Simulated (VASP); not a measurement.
VASP runs on VN (rock salt) share one base input (PBE GGA, plane waves, VASP's PBE PAW potentials (set 64)) and change the settings named in each case.

POSCAR:
```
VN
2.9859710
  0.0000000000   0.7071066665   0.7071066665
  0.7071066665   0.0000000000   0.7071066665
  0.7071066665   0.7071066665   0.0000000000
V N
1 1
Cartesian
  0.0000000000   0.0000000000   0.0000000000
  0.7071066665   0.7071066665   0.7071066665
```

### INCAR
```
SYSTEM = VN
PREC = Accurate
ENCUT = 520
EDIFF = 1E-6
NELM = 100
ALGO = Normal
LREAL = .FALSE.
LASPH = .TRUE.
ISMEAR = 1
SIGMA = 0.1
GGA = PE
LMAXMIX = 4
LWAVE = .FALSE.
LCHARG = .FALSE.
ISIF = 2
```

File KPOINTS:
```
Automatic mesh
0
Gamma
13 13 13
0 0 0
```

POTCAR, in this order: V_sv N (PBE.64 set). Program: vasp_std.

```
change                                                                              E(σ→0) (eV/atom)  pressure (GPa)  −TS (eV)
----------------------------------------------------------------------------------  ----------------  --------------  --------
base run                                                                                     -9.6079          -19.94    0.0011
LDAU = .TRUE., LDAUJ = 0 0, LDAUL = 2 -1, LDAUTYPE = 2, LDAUU = 1.0 0                        -9.0781          -17.80    0.0011
LDAU = .TRUE., LDAUJ = 0 0, LDAUL = 2 -1, LDAUTYPE = 2, LDAUU = 2.0 0                        -8.5514          -15.56    0.0012
LDAU = .TRUE., LDAUJ = 0 0, LDAUL = 2 -1, LDAUTYPE = 2, LDAUU = 3.0 0                        -8.0280               …    0.0010
LDAU = .TRUE., LDAUJ = 0 0, LDAUL = 2 -1, LDAUTYPE = 2, LDAUU = 4.0 0                        -7.5083          -10.72    0.0010
LDAU = .TRUE., LDAUJ = 0 0, LDAUL = 2 -1, LDAUTYPE = 2, LDAUU = 5.0 0                        -6.9926           -8.14    0.0012
LDAU = .TRUE., LDAUJ = 0 0, LDAUL = 2 -1, LDAUTYPE = 2, LDAUU = 6.0 0                        -6.4810           -5.58    0.0017
LDAU = .TRUE., LDAUJ = 0 0, LDAUL = 2 -1, LDAUTYPE = 2, LDAUU = 8.0 0                        -5.4698           -0.15    0.0024
LDAU = .TRUE., LDAUJ = 0 0, LDAUL = 2 -1, LDAUTYPE = 2, LDAUU = 5.0 0, LMAXMIX = 2           -6.9926           -8.18    0.0012
```

Question: Fill in the missing entries.

Answer: 
- LDAU = .TRUE., LDAUJ = 0 0, LDAUL = 2 -1, LDAUTYPE = 2, LDAUU = 3.0 0, pressure (GPa): -13.19

Energies of different potentials or functionals have different zeros.

Left out are runs that ran out of time, are held back, or changed the cell or the kind of run, fixed moments of cells without a moment, rows past the twelfth, gaps on odd meshes, pressures of charged cells and columns that move by less than the noise.

The compound is VN in the rock salt structure, which distorts at low temperature. The cell was not relaxed at this level. The run is not spin-polarised, so no magnetic state was tried. VASP warned that the highest band is occupied, so more bands are needed.
